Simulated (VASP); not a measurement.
Data:

```yaml
crystal:
  lattice:
    - [3.30779, 0.00000, 0.00000]
    - [-1.65389, 2.86463, 0.00000]
    - [0.00000, 0.00000, 4.98288]
  atoms:
    - { symbol: Mg, position: [0.33333, 0.66667, 0.00216] }
    - { symbol: Mg, position: [0.66667, 0.33333, 0.50216] }
    - { symbol: O, position: [0.33333, 0.66667, 0.40244] }
    - { symbol: O, position: [0.66667, 0.33333, 0.90244] }
```

Method: PBEsol GGA, VASP's PBE PAW potentials (set 64) (plane waves; VASP). Run with 520 eV cut-off, 10×10×6 Γ-centred mesh, Gaussian smearing of 0.010 eV, potentials Mg O.

**Question.** Give the direction-averaged independent-particle dielectric function (no local fields, no excitons; a broadening of 0.1 eV leaves a tail below the gap, and fine structure carries the noise of the k-mesh).

**Answer.** 
```
ħω (eV)    ε₁    ε₂
-------  ----  ----
0.00     3.07  0.00
0.20     3.07  0.00
0.50     3.07  0.00
0.70     3.08  0.00
1.00     3.10  0.01
1.30     3.12  0.01
1.50     3.15  0.01
1.80     3.18  0.01
2.00     3.22  0.02
2.30     3.27  0.02
2.60     3.35  0.03
2.80     3.42  0.04
3.10     3.55  0.06
3.30     3.67  0.15
3.60     3.87  0.19
3.90     3.77  0.67
4.10     4.06  0.47
4.40     3.73  1.18
4.60     3.88  1.17
4.90     3.89  0.78
5.20     3.80  1.16
5.40     3.40  1.45
5.70     3.27  0.92
6.00     4.03  1.46
```
ε₂ rises above the direct gap of 3.34 eV; its separate humps between there and 6 eV are mostly ripple from the coarse k-mesh, not features of the material. ε₁(0) averages 3.07, so the electronic refractive index below the gap tends to √3.07 = 1.75.

The structure is a computed database's wurtzite-type MgO (P6_3mc), not the rocksalt phase that is stable at ambient conditions. The cell was not relaxed at this level.
